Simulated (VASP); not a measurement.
Output of a VASP run:

OUTCAR:
```
 ion  position               nearest neighbor table
   1  0.250  0.250  0.250-   3 2.45   3 2.45   3 2.45   3 2.45
   2  0.750  0.750  0.750-   3 2.45   3 2.45   3 2.45   3 2.45
   3  0.000  0.000  0.000-   2 2.45   2 2.45   2 2.45   1 2.45   1 2.45   1 2.45   2 2.45   1 2.45
  LATTYP: Found a face centered cubic cell.
 ALAT       =     5.6544401418
 Subroutine PRICEL returns:
 Original cell was already a primitive cell.
 Subroutine GETGRP returns: Found 48 space group operations
The static configuration has the point symmetry O_h .
The dynamic configuration has the point symmetry O_h .
 Subroutine INISYM returns: Found 48 space group operations
 Subroutine IBZKPT returns following result:
 Found     16 irreducible k-points:

 Following reciprocal coordinates:
            Coordinates               Weight
  0.000000  0.000000  0.000000      1.000000
  0.166667  0.000000  0.000000      8.000000
  0.333333  0.000000  0.000000      8.000000
  0.500000  0.000000  0.000000      4.000000
  0.166667  0.166667  0.000000      6.000000
  0.333333  0.166667  0.000000     24.000000
  0.500000  0.166667  0.000000     24.000000
 -0.333333  0.166667  0.000000     24.000000
 -0.166667  0.166667  0.000000     12.000000
  0.333333  0.333333  0.000000      6.000000
  0.500000  0.333333  0.000000     24.000000
 -0.333333  0.333333  0.000000     12.000000
  0.500000  0.500000  0.000000      3.000000
  0.500000  0.333333  0.166667     24.000000
 -0.333333  0.333333  0.166667     24.000000
 -0.333333  0.500000  0.166667     12.000000
   k-points           NKPTS =     16   k-points in BZ     NKDIM =     16   number of bands    NBANDS=     10
   number of dos      NEDOS =    301   number of ions     NIONS =      3
   total plane-waves  NPLWV =  27000
   dimension x,y,z NGX =    30 NGY =   30 NGZ =   30
   dimension x,y,z NGXF=    60 NGYF=   60 NGZF=   60
   ions per type =               2   1
   PREC   = accura    normal or accurate (medium, high low for compatibility)
   ISTART =      0    job   : 0-new  1-cont  2-samecut
   ICHARG =      2    charge: 1-file 2-atom 10-const
   ISPIN  =      1    spin polarized calculation?
   LNONCOLLINEAR =      F non collinear calculations
   LSORBIT =      F    spin-orbit coupling
   INIWAV =      1    electr: 0-lowe 1-rand  2-diag
   ENCUT  =  520.0 eV  38.22 Ry    6.18 a.u.   7.43  7.43  7.43*2*pi/ulx,y,z
   NELM   =    100;   NELMIN=  2; NELMDL= -5     # of ELM steps
   EDIFF  = 0.1E-05   stopping-criterion for ELM
   LREAL  =      F    real-space projection
   NLSPLINE    = F    spline interpolate recip. space projectors
   LMAXMIX     =    2 max onsite mixed and CHGCAR
   VOSKOWN=      0    Vosko Wilk Nusair interpolation
   EDIFFG = -.2E-01   stopping-criterion for IOM
   NSW    =     60    number of steps for IOM
   NBLOCK =      1;   KBLOCK =     60    inner block; outer block
   IBRION =      2    ionic relax: 0-MD 1-quasi-New 2-CG
   NFREE  =      1    steps in history (QN), initial steepest desc. (CG)
   ISIF   =      3    stress and relaxation
   ISYM   =      2    0-nonsym 1-usesym 2-fastsym
   TEIN   =    0.0    initial temperature
   TEBEG  =    0.0;   TEEND  =   0.0 temperature during run
   SMASS  =  -3.00    Nose mass-parameter (am)
   PSTRESS=    0.0 pullay stress
   NELECT =      12.0000    total number of electrons
   EFERMI =   0.00;   METHOD = LEGACY
   ISMEAR =     0;   SIGMA  =   0.05  broadening in eV -4-tet -1-fermi 0-gaus
   IALGO  =     38    algorithm
   LDIAG  =      T    sub-space diagonalisation (order eigenvalues)
   IMIX   =      4    mixing-type and parameters
     AMIX     =   0.40;   BMIX     =  1.00
     AMIX_MAG =   1.60;   BMIX_MAG =  1.00
     AMIN     =   0.10
   METAGGA = RTPSS    functional components
   VOSKOWN =     0    Vosko Wilk Nusair interpolation
   LHFCALC =     F    Hartree Fock is set to
   LHFONE  =     F    Hartree Fock one center treatment
   AEXX    =    0.0000 exact exchange contribution
   IVDW    =     0    specifies the selected vdW correction
   LEPSILON=     F    determine dielectric tensor
...
```

**OSZICAR**
```
...
DAV:   8    -0.145011714821E+02    0.21729E+00   -0.40657E-01   526   0.805E+00    0.200E+00
DAV:   9    -0.156274953337E+02   -0.11263E+01   -0.54879E+00   534   0.154E+01    0.391E+00
DAV:  10    -0.163137769796E+02   -0.68628E+00   -0.20713E+00   468   0.120E+01    0.482E+00
DAV:  11    -0.149196942242E+02    0.13941E+01   -0.10676E+01   332   0.326E+01    0.176E+00
DAV:  12    -0.147192732412E+02    0.20042E+00   -0.49459E-01   344   0.888E+00    0.906E-01
DAV:  13    -0.146693057476E+02    0.49967E-01   -0.12200E-01   326   0.344E+00    0.641E-01
DAV:  14    -0.146700266006E+02   -0.72085E-03   -0.88538E-03   350   0.125E+00    0.528E-01
DAV:  15    -0.146719784961E+02   -0.19519E-02   -0.11690E-01   404   0.261E+00    0.124E+00
DAV:  16    -0.146398906464E+02    0.32088E-01   -0.44725E-02   358   0.236E+00    0.984E-01
DAV:  17    -0.146605665357E+02   -0.20676E-01   -0.51610E-03   438   0.111E+00    0.991E-01
DAV:  18    -0.147114436134E+02   -0.50877E-01   -0.14767E-02   448   0.190E+00    0.671E-01
DAV:  19    -0.147277274480E+02   -0.16284E-01   -0.33219E-03   504   0.773E-01    0.508E-01
DAV:  20    -0.147345676162E+02   -0.68402E-02   -0.79870E-04   486   0.402E-01    0.453E-01
DAV:  21    -0.147544188523E+02   -0.19851E-01   -0.49086E-03   416   0.124E+00    0.309E-01
DAV:  22    -0.147680296084E+02   -0.13611E-01   -0.57942E-03   474   0.126E+00    0.239E-01
DAV:  23    -0.147692753172E+02   -0.12457E-02   -0.48308E-04   328   0.341E-01    0.162E-01
DAV:  24    -0.147735936467E+02   -0.43183E-02   -0.21077E-03   440   0.673E-01    0.156E-01
DAV:  25    -0.147756282579E+02   -0.20346E-02   -0.62031E-04   492   0.394E-01    0.117E-01
DAV:  26    -0.147787704120E+02   -0.31422E-02   -0.29001E-03   462   0.804E-01    0.991E-02
DAV:  27    -0.147800890590E+02   -0.13186E-02   -0.17507E-03   466   0.689E-01    0.540E-02
DAV:  28    -0.147799843287E+02    0.10473E-03   -0.75727E-05   360   0.114E-01    0.337E-02
DAV:  29    -0.147798832202E+02    0.10111E-03   -0.54685E-05   328   0.833E-02    0.238E-02
DAV:  30    -0.147801672743E+02   -0.28405E-03   -0.27327E-04   390   0.249E-01    0.254E-02
DAV:  31    -0.147802420017E+02   -0.74727E-04   -0.54492E-05   484   0.112E-01    0.199E-02
DAV:  32    -0.147802688150E+02   -0.26813E-04   -0.18025E-05   438   0.760E-02    0.115E-02
DAV:  33    -0.147802866943E+02   -0.17879E-04   -0.28093E-05   430   0.893E-02    0.746E-03
DAV:  34    -0.147802854199E+02    0.12745E-05   -0.50578E-06   392   0.385E-02    0.236E-03
DAV:  35    -0.147802838162E+02    0.16037E-05   -0.13896E-06   350   0.212E-02    0.786E-04
DAV:  36    -0.147802843545E+02   -0.53827E-06   -0.87221E-07   328   0.149E-02
   1 F= -.14780284E+02 E0= -.14780284E+02  d E =-.147803E+02
       N       E                     dE             d eps       ncg     rms          rms(c)
DAV:   1    -0.147806602023E+02   -0.37639E-03   -0.58469E-03   322   0.602E-01    0.130E-01
DAV:   2    -0.147804076839E+02    0.25252E-03   -0.82129E-04   346   0.231E-01    0.595E-02
DAV:   3    -0.147803930791E+02    0.14605E-04   -0.25632E-04   356   0.157E-01    0.354E-02
DAV:   4    -0.147803930903E+02   -0.11223E-07   -0.25869E-04   344   0.236E-01    0.321E-02
DAV:   5    -0.147803766532E+02    0.16437E-04   -0.25062E-04   320   0.222E-01    0.837E-03
DAV:   6    -0.147804105662E+02   -0.33913E-04   -0.46948E-05   320   0.105E-01    0.761E-03
DAV:   7    -0.147804120112E+02   -0.14450E-05   -0.72166E-06   444   0.358E-02    0.512E-03
DAV:   8    -0.147804114685E+02    0.54269E-06   -0.32434E-06   350   0.288E-02
   2 F= -.14780411E+02 E0= -.14780411E+02  d E =-.127114E-03
```

File OUTCAR:
```
------------------------ aborting loop because EDIFF is reached ----------------------------------------
  FORCE on cell =-STRESS in cart. coord.  units (eV):
  Direction    XX          YY          ZZ          XY          YZ          ZX
  --------------------------------------------------------------------------------------
  Total        0.0241307      0.0241307      0.0241307      0.0000000      0.0000000      0.0000000
  in kB        0.8528486      0.8528486      0.8528486      0.0000000      0.0000000      0.0000000
  external PRESSURE =       0.8528486 kB  Pullay stress =       0.0000000 kB
  volume of cell :       45.33
      direct lattice vectors                 reciprocal lattice vectors
    -0.000000000  2.830041535  2.830041535    -0.176675852  0.176675852  0.176675852
     2.830041535 -0.000000000  2.830041535     0.176675852 -0.176675852  0.176675852
     2.830041535  2.830041535  0.000000000     0.176675852  0.176675852 -0.176675852
 POSITION                                       TOTAL-FORCE (eV/Angst)
 -----------------------------------------------------------------------------------
      1.41502      1.41502      1.41502        -0.000000     -0.000000     -0.000000
      4.24506      4.24506      4.24506         0.000000      0.000000      0.000000
     -0.00000      2.83004      2.83004        -0.000000      0.000000     -0.000000
 -----------------------------------------------------------------------------------
    total drift:                                0.000000      0.000000      0.000000
  FREE ENERGIE OF THE ION-ELECTRON SYSTEM (eV)
  ---------------------------------------------------
  free  energy   TOTEN  =       -14.7804114685 eV

  energy  without entropy=      -14.7804114685  energy(sigma->0) =      -14.78041147

 reached required accuracy - stopping structural energy minimisation
```
(Selected blocks of OUTCAR.)

File POSCAR:
```
Li2S
1
    0.0000000000     2.8272200709     2.8272200709
    2.8272200709     0.0000000000     2.8272200709
    2.8272200709     2.8272200709     0.0000000000
Li S
2 1
Direct
  0.2500000000   0.2500000000   0.2500000000
  0.7500000000   0.7500000000   0.7500000000
  0.0000000000   0.0000000000   0.0000000000
```

**Question.** Write an INCAR and KPOINTS that could have produced this output.

**Answer.** One answer among several that fit: the input of the run itself, revTPSS meta-GGA, plane waves, VASP's PBE PAW potentials (set 64).

**KPOINTS**
```
Automatic mesh
0
gamma
6 6 6
```

INCAR:
```
SYSTEM  =  Li2S
PREC  =  Accurate; ENCUT  =  520; LREAL  =  F
LASPH  =  T
EDIFF  =  1E-6; NELM  =  100; ALGO  =  Normal
LMIXTAU  =  T
ISMEAR  =  0; SIGMA  =  0.05
METAGGA  =  RTPSS
IBRION  =  2; NSW  =  60; ISIF  =  3
EDIFFG  =  -0.02
LWAVE  =  F; LCHARG  =  F
```

POTCAR, in this order: Li_sv S (PBE.64 set). Program: vasp_std.

The compound is Li2S in the antifluorite structure. This run relaxes it. Symmetry was kept, so distortions that lower it aren't found. The start is the result of an earlier pass.
